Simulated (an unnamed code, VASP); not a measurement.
## Cross-check of Mg35V between VASP and the unnamed code

Aim: how closely do two programs agree when they are given the same cell, functional and k mesh? The structure shown is the end of the VASP relaxation below.

Main program and level: unnamed code; plane waves, with VASP 6.6.1 beside it; single point at PBEsol.

## (1) Set-up

The cell holds 36 atoms: 1 V and 35 Mg. Its edges and angles: a = 9.551 Å, b = 9.551 Å, c = 10.221 Å, α = 90.0°, β = 90.0°, γ = 120.0°. It derives from Mg. Nearest the centre at fractional (0.000, 0.000, 0.000): V1 at 0.00 Å, Mg24 at 3.08 Å, Mg23 at 3.08 Å, Mg35 at 3.08 Å, Mg20 at 3.08 Å, Mg19 at 3.08 Å, Mg36 at 3.08 Å, Mg13 at 3.12 Å.

## (2) VASP: relaxation, PBEsol

This run makes the geometry at which the two programs are then compared.

Lines of VASP's logs that name or quote its potential files are left out.

Contents of INCAR:

```
SYSTEM = Mg35V
PREC = Normal
ENCUT = 300
EDIFF = 1E-05
NELM = 120
ISMEAR = 1
SIGMA = 0.2
LREAL = Auto
ALGO = Fast
GGA = PS
ISPIN = 2
MAGMOM = 0.6 0 0 0 0 0 0 0 0 0 0 0 0 0 0 0 0 0 0.6 0.6 0 0 0.6 0 0 0 0 0 0 0 0 0 0 0 0 0
LASPH = .TRUE.
LMAXMIX = 4
LORBIT = 11
LWAVE = .FALSE.
LCHARG = .TRUE.
KPAR = 4
IBRION = 2
NSW = 50
ISIF = 2
EDIFFG = -0.03
POTIM = 0.4
MAXMIX = 40
ISYM = 2
```

Contents of POSCAR:

```
Mg35V
1.0
    9.5507405628      0.0000000000      0.0000000000
   -4.7753702814      8.2711839522      0.0000000000
    0.0000000000      0.0000000000     10.2209445440
V Mg
1 35
Direct
    0.0000000000      0.0000000000      0.0000000000
    0.0000000000      0.0000000000      0.5000000000
    0.0000000000      0.3333333300      0.0000000000
    0.0000000000      0.3333333300      0.5000000000
    0.0000000000      0.6666666700      0.0000000000
    0.0000000000      0.6666666700      0.5000000000
    0.3333333300      0.0000000000      0.0000000000
    0.3333333300      0.0000000000      0.5000000000
    0.3333333300      0.3333333300      0.0000000000
    0.3333333300      0.3333333300      0.5000000000
    0.3333333300      0.6666666700      0.0000000000
    0.3333333300      0.6666666700      0.5000000000
    0.6666666700      0.0000000000      0.0000000000
    0.6666666700      0.0000000000      0.5000000000
    0.6666666700      0.3333333300      0.0000000000
    0.6666666700      0.3333333300      0.5000000000
    0.6666666700      0.6666666700      0.0000000000
    0.6666666700      0.6666666700      0.5000000000
    0.1111111100      0.2222222200      0.2500000000
    0.1111111100      0.2222222200      0.7500000000
    0.1111111100      0.5555555600      0.2500000000
    0.1111111100      0.5555555600      0.7500000000
    0.1111111100      0.8888888900      0.2500000000
    0.1111111100      0.8888888900      0.7500000000
    0.4444444400      0.2222222200      0.2500000000
    0.4444444400      0.2222222200      0.7500000000
    0.4444444400      0.5555555600      0.2500000000
    0.4444444400      0.5555555600      0.7500000000
    0.4444444400      0.8888888900      0.2500000000
    0.4444444400      0.8888888900      0.7500000000
    0.7777777800      0.2222222200      0.2500000000
    0.7777777800      0.2222222200      0.7500000000
    0.7777777800      0.5555555600      0.2500000000
    0.7777777800      0.5555555600      0.7500000000
    0.7777777800      0.8888888900      0.2500000000
    0.7777777800      0.8888888900      0.7500000000
```

Contents of KPOINTS:

```
Automatic mesh
0
Gamma
4 4 4
0 0 0
```

The projector-augmented-wave data sets are V and Mg (PBE family, release 64).

The run is started by

```console
mpirun -np 4 vasp_std
```

Numbers of over 12 decimals in the logs are rounded to 6 here.

The program printed:

```text
[banner, memory and clock lines left out]
running    4 mpi-ranks, on    1 nodes
[...]
|                                                                             |
|               ----> ADVICE to this user running VASP <----                  |
|                                                                             |
|     You enforced a specific xc type in the INCAR file but a different       |
|     [... a line on the potential file left out ...]
|     I HOPE YOU KNOW WHAT YOU ARE DOING!                                     |
|                                                                             |

 LDA part: xc-table for (Slater+PW92), standard interpolation
 POSCAR, INCAR and KPOINTS ok, starting setup
[...]
entering main loop
       N       E                     dE             d eps       ncg     rms          rms(c)
DAV:   1     0.701549835825E+02    0.70155E+02   -0.15369E+04  8216   0.621E+02
DAV:   2    -0.597341717827E+02   -0.12989E+03   -0.12056E+03  8656   0.981E+01
DAV:   3    -0.701620884853E+02   -0.10428E+02   -0.94596E+01 11128   0.255E+01
DAV:   4    -0.706216373255E+02   -0.45955E+00   -0.44963E+00 10392   0.586E+00
[...]
RMM:  27    -0.683576678936E+02    0.11313E-04    0.11250E-04  3657   0.378E-03    0.137E-03
RMM:  28    -0.683576571920E+02    0.10702E-04    0.10650E-04  3270   0.349E-03    0.149E-03
RMM:  29    -0.683576477255E+02    0.94665E-05    0.94042E-05  2933   0.286E-03
   1 F= -.68357648E+02 E0= -.68357031E+02  d E =-.683576E+02  mag=     3.3312
[... from here on, the cycles between the ionic steps are left out ...]
   2 F= -.68399386E+02 E0= -.68398474E+02  d E =-.417388E-01  mag=     3.3371
   3 F= -.68453918E+02 E0= -.68452221E+02  d E =-.962698E-01  mag=     3.3086
   4 F= -.68449004E+02 E0= -.68445839E+02  d E =-.913561E-01  mag=     3.2511
   5 F= -.68470649E+02 E0= -.68468240E+02  d E =-.113001E+00  mag=     3.2807
   6 F= -.68472673E+02 E0= -.68470215E+02  d E =-.202407E-02  mag=     3.2832
   7 F= -.68474685E+02 E0= -.68472097E+02  d E =-.403607E-02  mag=     3.2845
[...]
reached required accuracy - stopping structural energy minimisation
```

OUTCAR, selected parts (step 2):

```text
  Total       -2.1056020     -2.1050149     -2.9089790      0.0008179     -0.0000884      0.0000757
  in kB       -4.1782180     -4.1770532     -5.7723866      0.0016230     -0.0001755      0.0001502
  external PRESSURE =      -4.7092193 kB  Pullay stress =       0.0000000 kB

 POSITION                                       TOTAL-FORCE (eV/Angst)
 -----------------------------------------------------------------------------------
     -4.77534      8.27116      0.00001        -0.000102      0.000062     -0.000022
     -0.00001      0.00002      5.11047         0.000092     -0.000136     -0.000010
      7.98740      2.70061     10.22094        -0.002706      0.002632      0.000002
     -1.58181      2.74784      5.11047         0.001391      0.005296      0.000006
      6.33258      5.56699      0.00000         0.000544     -0.004041      0.000001
     -3.18657      5.52735      5.11047         0.005248     -0.001270     -0.000005
      3.12048      0.00351      0.00001         0.003869      0.001460     -0.000012
     -1.60472      8.26714      5.11047         0.003627     -0.003809     -0.000001
      1.56336      2.70066     10.22094         0.002716      0.002406      0.000006
      1.58183      2.74780      5.11047        -0.001497      0.005497      0.000001
     -0.00002      5.51414      0.00000        -0.000018      0.000024      0.000006
     -0.00006      5.51420      5.11047         0.000252     -0.000318     -0.000004
      6.43029      0.00357     10.22094        -0.003814      0.001128      0.000005
      1.60473      8.26714      5.11047        -0.003760     -0.003769     -0.000028
[...]
-----------------------------------------------------------------------------------
    total drift:                                0.000245      0.000104      0.000008

  FREE ENERGIE OF THE ION-ELECTRON SYSTEM (eV)
  ---------------------------------------------------
  free  energy   TOTEN  =       -68.4746846408 eV

  energy  without entropy=      -68.4669230199  energy(sigma->0) =      -68.47209743

 reached required accuracy - stopping structural energy minimisation

 magnetization (x)
# of ion       s       p       d       tot
------------------------------------------
    1        0.059   0.059   2.732   2.850
    2       -0.000   0.003  -0.000   0.002
    3       -0.005  -0.001   0.001  -0.005
    4       -0.001   0.001  -0.000  -0.001
    5       -0.005  -0.001   0.001  -0.005
    6       -0.001   0.001  -0.000  -0.001
    7       -0.005  -0.001   0.001  -0.005
    8       -0.001   0.001  -0.000  -0.001
    9       -0.005  -0.001   0.001  -0.005
   10       -0.001   0.001  -0.000  -0.001
   11       -0.002   0.002  -0.000  -0.000
   12        0.001   0.000  -0.000   0.002
   13       -0.005  -0.001   0.001  -0.005
[...]
--------------------------------------------------
tot          0.004   0.080   2.740   2.825

[... 1 further part left out ...]
```

The data set V keeps the semicore shell frozen, which is cheaper and a little less accurate.

(Part 1 of 2 ends here.)

[Lines on the potential files, build, host, timing and source positions are cut from VASP's logs without a mark.]

[Logs are printed without paths, hosts, clocks, repeated set-up lines and the standing remarks that a program may print on its own settings, such as how far it seeks lower states.]

[Hosts, paths, dates, database ids (printed as entryN), source tags and the programs' standing remarks are cut or masked in the printed files.]
